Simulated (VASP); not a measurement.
Input:

```
Fe3Ga
1.0
    0.00000     2.89160     2.89160
    2.89160     0.00000     2.89160
    2.89160     2.89160     0.00000
Ga Fe
1 3
Cartesian
  0.00000   0.00000   0.00000
  2.89160   2.89160   2.89160
  4.33739   4.33739   4.33739
  1.44580   1.44580   1.44580
```

The numbers are results of PBE GGA, VASP's PBE PAW potentials (set 64) (plane waves; VASP 6.6.1), not measurements. Settings: 400 eV cut-off, 13×13×13 Γ-centred mesh, first-order Methfessel-Paxton smearing of 0.10 eV, potentials Ga_d Fe.

The run has a spin-polarised start.

What does the run give for the cell moment, energy per atom (σ→0), pressure?

The cell moment is 6.25 μB and the energy per atom (σ→0) is -7.004 eV/atom. The pressure is -25.9 kbar.

Give the moment on each site (PAW-sphere projection).

```tsv
site	moment (μB)
Ga1	-0.11
Fe2	2.40
Fe3	2.00
Fe4	2.00
```

The absolute energy has meaning only against runs of the same code, potentials and settings.

The structure comes from a computed database's GaFe3 entry (Fm-3m); how it stands against other phases isn't given here. The cell was not relaxed at this level. The run is one of a series of settings (KPOINTS 13×13×13 Γ-centred mesh against the base run), some of them coarse on purpose.
